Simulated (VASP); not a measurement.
# ScCu (Pm-3m) in VASP: further runs

Runs on ScCu. Level: PBEsol. Tasks: single point.

Program: VASP 6.6.1. These are calculated values, not measurements. Logs are shortened: lines on timing, memory, paths and dates and some standing lists are left out, and cuts for length are marked.

## (1) The crystal as given

It takes space group Pm-3m (No. 221, cubic). Conventional cell: a = 3.167 Å, b = 3.167 Å, c = 3.167 Å, α = 90.00°, β = 90.00°, γ = 90.00°. Sc (site symmetry m-3m) is surrounded by 8 Cu at 2.74 Å. Around Cu (site symmetry m-3m) lie 8 Sc at 2.74 Å.

The cell comes from a database or a generator and needn't be the stable form of this composition.

## (2) Single point, PBEsol

File INCAR:

```
PREC = Accurate ; ENCUT = 520
EDIFF = 1E-6 ; ISMEAR = 0
SIGMA = 0.05 ; LREAL = False
LASPH = True ; NELM = 100
ALGO = Normal ; ISIF = 2
LWAVE = False ; LCHARG = False
GGA = PS ; NBANDS = 18
```

File KPOINTS:

```
regular mesh
0
Gamma
  10 10 10
```

File POSCAR:

```
ScCu
1.0
    3.1671939577      0.0000000000      0.0000000000
    0.0000000000      3.1671939577      0.0000000000
    0.0000000000      0.0000000000      3.1671939577
Sc Cu
1 1
Direct
    0.0000000000      0.0000000000      0.0000000000
    0.5000000000      0.5000000000      0.5000000000
```

Potentials or basis: VASP PAW PBE potentials, release 64 (Sc_sv, Cu).

Command:

```
cat potpaw_PBE.64/Sc_sv/POTCAR potpaw_PBE.64/Cu/POTCAR > POTCAR
mpirun -np 1 vasp_std > vasp.out
```

OUTCAR:

```text
PREC = Accurate
   ENCUT = 520
   EDIFF = 1E-6
   ISMEAR = 0
   LREAL = False
   LASPH = True
   NELM = 100
   ISIF = 2
   GGA = PS

 ion  position               nearest neighbor table
   1  0.000  0.000  0.000-   2 2.74   2 2.74   2 2.74   2 2.74   2 2.74   2 2.74   2 2.74   2 2.74

   2  0.500  0.500  0.500-   1 2.74   1 2.74   1 2.74   1 2.74   1 2.74   1 2.74   1 2.74   1 2.74

  LATTYP: Found a simple cubic cell.
 ALAT       =     3.1671939577

  Lattice vectors:

 A1 = (   3.1671939577,   0.0000000000,   0.0000000000)
 A2 = (   0.0000000000,   3.1671939577,   0.0000000000)
 A3 = (   0.0000000000,   0.0000000000,   3.1671939577)

Analysis of symmetry for initial positions (statically):
=====================================================================
 Subroutine PRICEL returns:
 Original cell was already a primitive cell.

 Routine SETGRP: Setting up the symmetry group for a
 simple cubic supercell.

 Subroutine GETGRP returns: Found 48 space group operations
 (whereof 48 operations were pure point group operations)
 out of a pool of 48 trial point group operations.

The static configuration has the point symmetry O_h .

Analysis of symmetry for dynamics (positions and initial velocities):
=====================================================================
 Subroutine PRICEL returns:
 Original cell was already a primitive cell.

 Routine SETGRP: Setting up the symmetry group for a
 simple cubic supercell.

 Subroutine GETGRP returns: Found 48 space group operations
 (whereof 48 operations were pure point group operations)
 out of a pool of 48 trial point group operations.

The dynamic configuration has the point symmetry O_h .

 Subroutine INISYM returns: Found 48 space group operations
 (whereof 48 operations are pure point group operations),
 and found     1 'primitive' translations

----------------------------------------------------------------------------------------

                                     Primitive cell

  volume of cell :      31.7705

  direct lattice vectors                    reciprocal lattice vectors
     3.167193958  0.000000000  0.000000000     0.315736899  0.000000000  0.000000000
     0.000000000  3.167193958  0.000000000     0.000000000  0.315736899  0.000000000
     0.000000000  0.000000000  3.167193958     0.000000000  0.000000000  0.315736899

  length of vectors
     3.167193958  3.167193958  3.167193958     0.315736899  0.315736899  0.315736899

[... 73 lines left out ...]
   ICHARG =      2    charge: 1-file 2-atom 10-const
   ISPIN  =      1    spin polarized calculation?
   LNONCOLLINEAR =      F non collinear calculations
   LSORBIT =      F    spin-orbit coupling
   LASPH  =      T    aspherical Exc in radial PAW
   ENCUT  =  520.0 eV  38.22 Ry    6.18 a.u.   5.89  5.89  5.89*2*pi/ulx,y,z
   NELM   =    100;   NELMIN=  2; NELMDL= -5     # of ELM steps
   EDIFF  = 0.1E-05   stopping-criterion for ELM
   LREAL  =      F    real-space projection
   EDIFFG = 0.1E-04   stopping-criterion for IOM
   NSW    =      0    number of steps for IOM
   IBRION =     -1    ionic relax: 0-MD 1-quasi-New 2-CG
   NFREE  =      0    steps in history (QN), initial steepest desc. (CG)
   ISIF   =      2    stress and relaxation
   ISYM   =      2    0-nonsym 1-usesym 2-fastsym
   POTIM  = 0.5000    time-step for ionic-motion
   TEBEG  =    0.0;   TEEND  =   0.0 temperature during run
   PSTRESS=    0.0 pullay stress
   NELECT =      22.0000    total number of electrons
   NUPDOWN=      -1.0000    fix difference up-down
   EMIN   =  10.00;   EMAX   =-10.00  energy-range for DOS
   EFERMI =   0.00;   METHOD = LEGACY
   ISMEAR =     0;   SIGMA  =   0.05  broadening in eV -4-tet -1-fermi 0-gaus
   EFERMI_NEDOS =   21; number of points for ismear=-14 and -15
   IALGO  =     38    algorithm
   IMIX   =      4    mixing-type and parameters
     AMIX     =   0.40;   BMIX     =  1.00
     AMIX_MAG =   1.60;   BMIX_MAG =  1.00
  volume/ion in A,a.u.               =      15.89       107.20
  Fermi-wavevector in a.u.,A,eV,Ry     =   1.448353  2.736990 28.541297  2.097726
  Thomas-Fermi vector in A             =   2.566204
   LORBIT       =      0    0 simple, 1 ext, 2 COOP (PROOUT), +10 PAW based schemes
   GGA     = PS    functional components
   LHFCALC =     F    Hartree Fock is set to
   AEXX    =    0.0000 exact exchange contribution
   IVDW    =     0    specifies the selected vdW correction
   LEPSILON=     F    determine dielectric tensor
   LRPA    =     F    only Hartree local field effects (RPA)
 non-spin polarized calculation
 Gauss-broadening in eV      SIGMA  =   0.05
  energy-cutoff  :      520.00
  volume of cell :       31.77
 maximum number of plane-waves:       876
 NGX is ok and might be reduce to    24
   NGX = 11   NGY = 11   NGZ = 11

 number of electron      22.0000038 magnetization

 Free energy of the ion-electron system (eV)
  ---------------------------------------------------
  ext. energy  EPLUGINS =         0.00000000
  ---------------------------------------------------
  free energy    TOTEN  =       -11.41500199 eV

  energy without entropy =      -11.41390792  energy(sigma->0) =      -11.41445496

 E-fermi :   6.0611     XC(G=0): -11.6704

 val. band max:        6.0316747709   @ k =   0.3000   0.3000   0.1000
 cond. band min:       6.1541676279   @ k =   0.3000   0.2000   0.2000
 fundamental gap:      0.1224928569
 Fermi energy:         6.0610653218

 k-point     1 :       0.0000    0.0000    0.0000
  band No.  band energies     occupation
      1     -43.1730      2.00000
      2     -21.7666      2.00000
      3     -21.7666      2.00000
      4     -21.7666      2.00000
      5      -1.3429      2.00000
      6       1.9160      2.00000
[... 481 lines left out ...]
      5       0.4055      2.00000
      6       2.2675      2.00000
[... 10 lines left out ...]
     17      15.2930      0.00000
     18      15.4506      0.00000

 [... further k-points ...]
[... 5 lines left out ...]
  --------------------------------------------------------------------------------------
  -------------------------------------------------------------------------------------
  Total        0.9489007      0.9489007      0.9489007      0.0000000      0.0000000     -0.0000000
  in kB       47.8528019     47.8528019     47.8528019      0.0000000      0.0000000     -0.0000000
  external PRESSURE =      47.8528019 kB  Pullay stress =       0.0000000 kB

 VOLUME and BASIS-vectors are now :
 -----------------------------------------------------------------------------
  energy-cutoff  :      520.00
  volume of cell :       31.77
      direct lattice vectors                 reciprocal lattice vectors
     3.167193958  0.000000000  0.000000000     0.315736899  0.000000000  0.000000000
     0.000000000  3.167193958  0.000000000     0.000000000  0.315736899  0.000000000
     0.000000000  0.000000000  3.167193958     0.000000000  0.000000000  0.315736899

 POSITION                                       TOTAL-FORCE (eV/Angst)
 -----------------------------------------------------------------------------------
      0.00000      0.00000      0.00000         0.000000      0.000000      0.000000
      1.58360      1.58360      1.58360         0.000000      0.000000      0.000000
 -----------------------------------------------------------------------------------
    total drift:                                0.000000      0.000000     -0.000000

  FREE ENERGIE OF THE ION-ELECTRON SYSTEM (eV)
  ---------------------------------------------------
  free  energy   TOTEN  =       -11.4150019906 eV

  energy  without entropy=      -11.4139079245  energy(sigma->0) =      -11.41445496
```

OSZICAR:

```text
N       E                     dE             d eps       ncg     rms          rms(c)
DAV:   1     0.162756707386E+03    0.16276E+03   -0.10039E+04  2056   0.162E+03
DAV:   2    -0.694726298134E+01   -0.16970E+03   -0.16553E+03  2016   0.378E+02
DAV:   3    -0.135946293695E+02   -0.66474E+01   -0.65222E+01  2644   0.996E+01
DAV:   4    -0.136854573421E+02   -0.90828E-01   -0.90637E-01  2820   0.110E+01
DAV:   5    -0.136868638647E+02   -0.14065E-02   -0.14065E-02  2810   0.111E+00    0.138E+01
DAV:   6    -0.134886616722E+02    0.19820E+00   -0.26316E+01  2070   0.111E+02    0.850E+00
DAV:   7    -0.114664969703E+02    0.20222E+01   -0.68353E+00  2520   0.506E+01    0.131E+00
DAV:   8    -0.114457123960E+02    0.20785E-01   -0.39132E-01  3252   0.795E+00    0.147E+00
DAV:   9    -0.114254935631E+02    0.20219E-01   -0.23382E-01  2558   0.103E+01    0.672E-01
DAV:  10    -0.114150954015E+02    0.10398E-01   -0.44382E-02  2734   0.450E+00    0.101E-01
DAV:  11    -0.114150005079E+02    0.94894E-04   -0.15664E-03  3172   0.724E-01    0.264E-02
DAV:  12    -0.114150059022E+02   -0.53942E-05   -0.13318E-04  3120   0.220E-01    0.180E-02
DAV:  13    -0.114150018664E+02    0.40358E-05   -0.20020E-05  2900   0.947E-02    0.527E-04
DAV:  14    -0.114150019906E+02   -0.12420E-06   -0.70430E-07  1406   0.852E-03
   1 F= -.11415002E+02 E0= -.11414455E+02  d E =-.109407E-02
```

stdout:

```text
POSCAR found type information on POSCAR ScCu
 POSCAR found :  2 types and       2 ions
 scaLAPACK will be used
 -----------------------------------------------------------------------------
|                                                                             |
|                                                                             |
|     You enforced a specific xc type in the INCAR file but a different       |
|     I HOPE YOU KNOW WHAT YOU ARE DOING!                                     |
|                                                                             |
 -----------------------------------------------------------------------------

 LDA part: xc-table for (Slater+PW92), standard interpolation
 POSCAR, INCAR and KPOINTS ok, starting setup
 FFT: planning ... GRIDC
 FFT: planning ... GRID_SOFT
 FFT: planning ... GRID
 WAVECAR not read
 entering main loop
```

It took 12 s on 1 thread of Intel Xeon Platinum 8488C (Sapphire Rapids), shared host; peak memory 0.16 GiB.

What came out:

```
Free energy            : -11.4150 eV
Pressure               : 4.8 GPa
Band gap on the k mesh : none (metal or under the smearing width)
```

Caveat: the PAW data sets were made with another functional, which shifts forces and pressure a little.

## (3) Single point, PBEsol

This run uses another cell than the first one, of 16.22 Å³/atom, 1.021 times its volume.

File INCAR:

```
SYSTEM = ScCu
PREC = Accurate
ENCUT = 520
EDIFF = 1E-6
ISMEAR = 0
SIGMA = 0.05
LREAL = .False.
LASPH = .True.
NELM = 80
ALGO = Normal
ISIF = 2
LWAVE = .False.
LCHARG = .False.
GGA = PS
NBANDS = 18
```

File KPOINTS:

```
Automatic mesh
0
Gamma
  10 10 10
  0 0 0
```

File POSCAR:

```
ScCu
1.0
    3.1890373649      0.0000000000      0.0000000000
    0.0000000000      3.1890373649      0.0000000000
    0.0000000000      0.0000000000      3.1890373649
Sc Cu
1 1
Direct
    0.0000000000      0.0000000000      0.0000000000
    0.5000000000      0.5000000000      0.5000000000
```

Potentials or basis: VASP PAW PBE potentials, release 64 (Sc_sv, Cu).

Command:

```
cat potpaw_PBE.64/Sc_sv/POTCAR potpaw_PBE.64/Cu/POTCAR > POTCAR
mpirun -np 1 vasp_std > vasp.out
```

OUTCAR:

```text
SYSTEM = ScCu
   PREC = Accurate
   ENCUT = 520
   EDIFF = 1E-6
   ISMEAR = 0
   LREAL = .False.
   LASPH = .True.
   NELM = 80
   ISIF = 2
   GGA = PS

 ion  position               nearest neighbor table
   1  0.000  0.000  0.000-   2 2.76   2 2.76   2 2.76   2 2.76   2 2.76   2 2.76   2 2.76   2 2.76

   2  0.500  0.500  0.500-   1 2.76   1 2.76   1 2.76   1 2.76   1 2.76   1 2.76   1 2.76   1 2.76

  LATTYP: Found a simple cubic cell.
 ALAT       =     3.1890373649

  Lattice vectors:

 A1 = (   3.1890373649,   0.0000000000,   0.0000000000)
 A2 = (   0.0000000000,   3.1890373649,   0.0000000000)
 A3 = (   0.0000000000,   0.0000000000,   3.1890373649)

Analysis of symmetry for initial positions (statically):
=====================================================================
 Subroutine PRICEL returns:
 Original cell was already a primitive cell.

 Routine SETGRP: Setting up the symmetry group for a
 simple cubic supercell.

 Subroutine GETGRP returns: Found 48 space group operations
 (whereof 48 operations were pure point group operations)
 out of a pool of 48 trial point group operations.

The static configuration has the point symmetry O_h .

Analysis of symmetry for dynamics (positions and initial velocities):
=====================================================================
 Subroutine PRICEL returns:
 Original cell was already a primitive cell.

 Routine SETGRP: Setting up the symmetry group for a
 simple cubic supercell.

 Subroutine GETGRP returns: Found 48 space group operations
 (whereof 48 operations were pure point group operations)
 out of a pool of 48 trial point group operations.

The dynamic configuration has the point symmetry O_h .

 Subroutine INISYM returns: Found 48 space group operations
 (whereof 48 operations are pure point group operations),
 and found     1 'primitive' translations

----------------------------------------------------------------------------------------
[... 107 lines left out ...]
   EFERMI =   0.00;   METHOD = LEGACY
   ISMEAR =     0;   SIGMA  =   0.05  broadening in eV -4-tet -1-fermi 0-gaus
   EFERMI_NEDOS =   21; number of points for ismear=-14 and -15
   IALGO  =     38    algorithm
   IMIX   =      4    mixing-type and parameters
     AMIX     =   0.40;   BMIX     =  1.00
     AMIX_MAG =   1.60;   BMIX_MAG =  1.00
  volume/ion in A,a.u.               =      16.22       109.43
  Fermi-wavevector in a.u.,A,eV,Ry     =   1.438432  2.718243 28.151647  2.069088
  Thomas-Fermi vector in A             =   2.557400
   LORBIT       =      0    0 simple, 1 ext, 2 COOP (PROOUT), +10 PAW based schemes
   GGA     = PS    functional components
   LHFCALC =     F    Hartree Fock is set to
   AEXX    =    0.0000 exact exchange contribution
   IVDW    =     0    specifies the selected vdW correction
   LEPSILON=     F    determine dielectric tensor
   LRPA    =     F    only Hartree local field effects (RPA)
 non-spin polarized calculation
 Gauss-broadening in eV      SIGMA  =   0.05
  energy-cutoff  :      520.00
  volume of cell :       32.43
 maximum number of plane-waves:       912
 NGX is ok and might be reduce to    24
   NGX = 11   NGY = 11   NGZ = 11

 number of electron      22.0000036 magnetization

 Free energy of the ion-electron system (eV)
  ---------------------------------------------------
  ext. energy  EPLUGINS =         0.00000000
  ---------------------------------------------------
  free energy    TOTEN  =       -11.43028380 eV

  energy without entropy =      -11.42920501  energy(sigma->0) =      -11.42974440

 E-fermi :   5.8784     XC(G=0): -11.5668

 val. band max:        5.8488084961   @ k =   0.3000   0.3000   0.1000
 cond. band min:       5.9652202343   @ k =   0.3000   0.2000   0.2000
 fundamental gap:      0.1164117382
 Fermi energy:         5.8783655501

 k-point     1 :       0.0000    0.0000    0.0000
  band No.  band energies     occupation
      1     -43.4095      2.00000
      2     -22.0070      2.00000
      3     -22.0070      2.00000
      4     -22.0070      2.00000
      5      -1.4416      2.00000
      6       1.8236      2.00000
[... 481 lines left out ...]
      5       0.2793      2.00000
      6       2.1626      2.00000
[... 10 lines left out ...]
     17      14.9313      0.00000
     18      15.1023      0.00000

 [... further k-points ...]
[... 5 lines left out ...]
  --------------------------------------------------------------------------------------
  -------------------------------------------------------------------------------------
  Total        0.5023882      0.5023882      0.5023882      0.0000000      0.0000000      0.0000000
  in kB       24.8182499     24.8182499     24.8182499      0.0000000      0.0000000      0.0000000
  external PRESSURE =      24.8182499 kB  Pullay stress =       0.0000000 kB

 VOLUME and BASIS-vectors are now :
 -----------------------------------------------------------------------------
  energy-cutoff  :      520.00
  volume of cell :       32.43
      direct lattice vectors                 reciprocal lattice vectors
     3.189037365  0.000000000  0.000000000     0.313574250  0.000000000  0.000000000
     0.000000000  3.189037365  0.000000000     0.000000000  0.313574250  0.000000000
     0.000000000  0.000000000  3.189037365     0.000000000  0.000000000  0.313574250

 POSITION                                       TOTAL-FORCE (eV/Angst)
 -----------------------------------------------------------------------------------
      0.00000      0.00000      0.00000         0.000000      0.000000      0.000000
      1.59452      1.59452      1.59452         0.000000      0.000000      0.000000
 -----------------------------------------------------------------------------------
    total drift:                                0.000000      0.000000     -0.000000

  FREE ENERGIE OF THE ION-ELECTRON SYSTEM (eV)
  ---------------------------------------------------
  free  energy   TOTEN  =       -11.4302837966 eV

  energy  without entropy=      -11.4292050126  energy(sigma->0) =      -11.42974440
```

OSZICAR:

```text
N       E                     dE             d eps       ncg     rms          rms(c)
DAV:   1     0.162730911352E+03    0.16273E+03   -0.10192E+04  2040   0.162E+03
DAV:   2    -0.723488959635E+01   -0.16997E+03   -0.16580E+03  2016   0.374E+02
DAV:   3    -0.135979237327E+02   -0.63630E+01   -0.62507E+01  2596   0.977E+01
DAV:   4    -0.136989162847E+02   -0.10099E+00   -0.10079E+00  2886   0.118E+01
DAV:   5    -0.137008344259E+02   -0.19181E-02   -0.19181E-02  2804   0.134E+00    0.135E+01
DAV:   6    -0.134739122258E+02    0.22692E+00   -0.26127E+01  2072   0.110E+02    0.843E+00
DAV:   7    -0.114818377431E+02    0.19921E+01   -0.68199E+00  2568   0.500E+01    0.127E+00
DAV:   8    -0.114591511198E+02    0.22687E-01   -0.35902E-01  3284   0.746E+00    0.142E+00
DAV:   9    -0.114413948680E+02    0.17756E-01   -0.23049E-01  2628   0.102E+01    0.700E-01
DAV:  10    -0.114303674140E+02    0.11027E-01   -0.46889E-02  2716   0.459E+00    0.987E-02
DAV:  11    -0.114302804071E+02    0.87007E-04   -0.15295E-03  3158   0.703E-01    0.244E-02
DAV:  12    -0.114302887881E+02   -0.83810E-05   -0.13023E-04  3114   0.213E-01    0.198E-02
DAV:  13    -0.114302836594E+02    0.51287E-05   -0.23383E-05  2944   0.102E-01    0.555E-04
DAV:  14    -0.114302837966E+02   -0.13719E-06   -0.79455E-07  1364   0.861E-03
   1 F= -.11430284E+02 E0= -.11429744E+02  d E =-.107878E-02
```

stdout:

```text
POSCAR found type information on POSCAR ScCu
 POSCAR found :  2 types and       2 ions
 scaLAPACK will be used
 -----------------------------------------------------------------------------
|                                                                             |
|                                                                             |
|     You enforced a specific xc type in the INCAR file but a different       |
|     I HOPE YOU KNOW WHAT YOU ARE DOING!                                     |
|                                                                             |
 -----------------------------------------------------------------------------

 LDA part: xc-table for (Slater+PW92), standard interpolation
 POSCAR, INCAR and KPOINTS ok, starting setup
 FFT: planning ... GRIDC
 FFT: planning ... GRID_SOFT
 FFT: planning ... GRID
 WAVECAR not read
 entering main loop
```

Run time: 16 s. Hardware: 1 thread of Intel Xeon Platinum 8488C (Sapphire Rapids), shared host; peak memory 0.16 GiB.

Results:

* Free energy: -11.4303 eV
* Pressure: 2.5 GPa
* Band gap on the k mesh: none (metal or under the smearing width)

Levels at points of the mesh, in eV from the Fermi level:
| k point | band 7 | band 8 | band 9 | band 10 | band 11 | band 12 | band 13 | band 14 | band 15 | band 16 |
| --- | --- | --- | --- | --- | --- | --- | --- | --- | --- | --- |
| (0.00, 0.00, 0.00) | -4.05 | -3.11 | -3.11 | -3.11 | 0.56 | 0.56 | 3.44 | 3.44 | 3.44 | 7.13 |
| (0.50, 0.00, 0.00) | -3.40 | -3.23 | -3.23 | -3.00 | -2.09 | 0.28 | 1.49 | 1.49 | 3.33 | 4.59 |
| (0.50, 0.50, 0.00) | -3.47 | -3.47 | -2.74 | -1.83 | 0.21 | 0.21 | 0.98 | 2.73 | 2.73 | 4.15 |
| (0.50, 0.50, 0.50) | -3.60 | -2.73 | -2.73 | -1.57 | -1.57 | -1.57 | 3.44 | 4.22 | 4.22 | 6.65 |

Caveat: the PAW data sets were made with another functional, which shifts forces and pressure a little.

(Continued in part 2 of 2.)
